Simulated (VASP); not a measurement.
Set up this calculation in VASP 6.6.1, as the native input.

```
Task                   : single point
Functional             : r2SCAN
Potentials or basis    : VASP PAW PBE potentials, release 64 (Cd, Se, Hg)
Cutoff                 : 520 eV
k mesh                 : 6 × 6 × 4
Occupations            : fermi-dirac, width 0.02 eV
Spin                   : no spin polarisation
Dipole correction      : no
Further INCAR settings : ALGO = Normal; EDIFF = 1e-06; NBANDS = 26
```

CdHgSe2:

```
Cd Se Hg
1.0
     4.45541    0.00000    0.00000
     0.00000    4.36120    0.00000
     0.00000    0.00000    6.14071
Cd Se Hg
1 2 1
Direct
  0.00000 0.00000 0.99790
  0.00000 0.50000 0.24911
  0.50000 0.00000 0.75530
  0.50000 0.50000 0.49770
```

The cell was built by a generator and needn't be a form met in nature.

The cell isn't the ideal one: uniaxial_x strain +2.2%.

The input as run:

POSCAR

```
CdHgSe2
1.0
    4.4554064784      0.0000000000      0.0000000000
    0.0000000000      4.3612044620      0.0000000000
    0.0000000000      0.0000000000      6.1407059180
Cd Se Hg
1 2 1
Direct
    0.0000000000      0.0000000000     -0.0021045732
    0.0000000000      0.5000000000      0.2491054226
    0.5000000000      0.0000000000      0.7552977707
    0.5000000000      0.5000000000      0.4977013800
```

INCAR.step1

```
PREC = Accurate
ENCUT = 520
ISMEAR = -1
SIGMA = 0.02
LREAL = False
LASPH = True
NELM = 100
NBANDS = 26
GGA = PE
ALGO = Normal
EDIFF = 1E-4
LWAVE = True
LCHARG = False
```

INCAR.step2

```
PREC = Accurate
ENCUT = 520
EDIFF = 1E-6
ISMEAR = -1
SIGMA = 0.02
LREAL = False
LASPH = True
NELM = 100
ALGO = Normal
ISIF = 2
LWAVE = False
LCHARG = False
METAGGA = R2SCAN
LMIXTAU = True
NBANDS = 26
ISTART = 1
```

KPOINTS

```
Automatic mesh
0
Gamma
  6 6 4
```

Potentials or basis: VASP PAW PBE potentials, release 64 (Cd, Se, Hg).

Launch:

```sh
$ cat potpaw_PBE.64/Cd/POTCAR potpaw_PBE.64/Se/POTCAR potpaw_PBE.64/Hg/POTCAR > POTCAR
$ cp INCAR.step1 INCAR
$ mpirun -np 1 vasp_std > vasp.out
$ cp INCAR.step2 INCAR
$ mpirun -np 1 vasp_std > vasp.out
```

It gave:

| Property | Result |
| --- | --- |
| Pressure | -0.8 GPa |
| Band gap on the k mesh | 0.08 eV, direct |

Caveat: the PAW data sets were made with another functional, which shifts forces and pressure a little; spin-orbit coupling is left out, which moves the levels of the heavy elements.

It took 4.5 min on 1 thread of Intel(R) Xeon(R) Platinum 8488C (Sapphire Rapids) (shared host), peak memory 0.35 GiB.
